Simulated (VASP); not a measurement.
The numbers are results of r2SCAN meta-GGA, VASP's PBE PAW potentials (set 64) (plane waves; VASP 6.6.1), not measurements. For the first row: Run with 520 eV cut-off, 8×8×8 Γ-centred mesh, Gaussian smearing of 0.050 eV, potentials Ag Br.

```json
[
 {"system": "AgBr (rock salt)", "energy (eV/atom)": "-17.7572"},
 {"system": "Ag atom", "energy (eV/atom)": "-18.4793"},
 {"system": "Br atom", "energy (eV/atom)": "-11.9407"}
]
```

Atoms are spin-polarised in a large box without symmetry, with the spin fixed by Hund's rule, and may not be in the lowest state of each functional; no zero-point energy is added.

**Question.** What is the cohesive energy per atom of AgBr?

**Answer.** The references average (1×(-18.4793) + 1×(-11.9407))/2 = -15.2100 eV, so the cohesive energy is -15.2100 − (-17.7572) = 2.547 eV/atom. Measured: 2.590 eV/atom at 0 K (as given by CRC Handbook of Chemistry and Physics, Standard Thermodynamic Properties of Chemical Substances; atomisation enthalpy at 298 K (2.576) less the gas atoms' H298-H0 (0.064), plus the solid's thermal (0.065) and zero-point (0.013) energy from a Debye model with theta = 133 K fitted to S(298) = 107.1 J/(mol K); atoms in their measured spin-orbit ground levels). The calculation leaves out spin-orbit coupling, which lowers the free Br atom and so would reduce the computed cohesive energy; the closeness to the measured value is partly a cancellation.
